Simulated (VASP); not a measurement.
VASP input:

### KPOINTS
```
Automatic mesh
0
Gamma
10 10 8
0 0 0
```

INCAR:
```
# general
SYSTEM = AlB2
PREC   = Accurate
ENCUT  = 520   # plane-wave cut-off (eV)
LREAL  = F
LASPH  = T   # aspherical one-centre terms

# electronic loop
EDIFF  = 1E-6
NELM   = 100   # most electronic steps
ALGO   = Normal

# smearing
ISMEAR = 1
SIGMA  = 0.1   # width (eV)

# functional
GGA    = RE   # revPBE

# ions
ISIF   = 2

# output
LWAVE  = F
LCHARG = F
```

**POSCAR**
```
AlB2
1
    1.5351000000    -2.6588710000     0.0000000000
    1.5351000000     2.6588710000     0.0000000000
    0.0000000000     0.0000000000     3.3252000000
Al B
1 2
Direct
  0.0000000000   0.0000000000   0.0000000000
  0.3333330000   0.6666670000   0.5000000000
  0.6666670000   0.3333330000   0.5000000000
```

POTCAR, in this order: Al B (PBE.64 set). Program: vasp_std.

Write an equivalent input for the unnamed code.

One equivalent input (not run):
Unnamed-code input:
```yaml
crystal:
  lattice:
    - [1.5351000, -2.6588710, 0.0000000]
    - [1.5351000, 2.6588710, 0.0000000]
    - [0.0000000, 0.0000000, 3.3252000]
  atoms:
    - { symbol: Al, position: [0.0000000, 0.0000000, 0.0000000] }
    - { symbol: B, position: [0.3333330, 0.6666670, 0.5000000] }
    - { symbol: B, position: [0.6666670, 0.3333330, 0.5000000] }
kpoints:
  mp_grid: { grid: [10, 10, 8] }
hamiltonian:
  xc: revpbe
  pseudopotentials: { kind: paw }
scf:
  occupations: { method: methfessel_paxton, width: 0.1 }
  max_iter: 100
output: { forces: true, stress: true, eigenvalues: true }
```
Limits of the translation: each code has its own PAW files, so the cut-off isn't converted (ENCUT is set for VASP's; basis.ecutwfc is left out, and the unnamed code then takes the one that its files recommend); the unnamed code stops its SCF on the density residual and VASP on the energy change (EDIFF).

The compound is AlB2 in the AlB2 type structure. The cell was not relaxed at this level. The run is one of a series of settings (GGA = RE against the base run), some of them coarse on purpose.
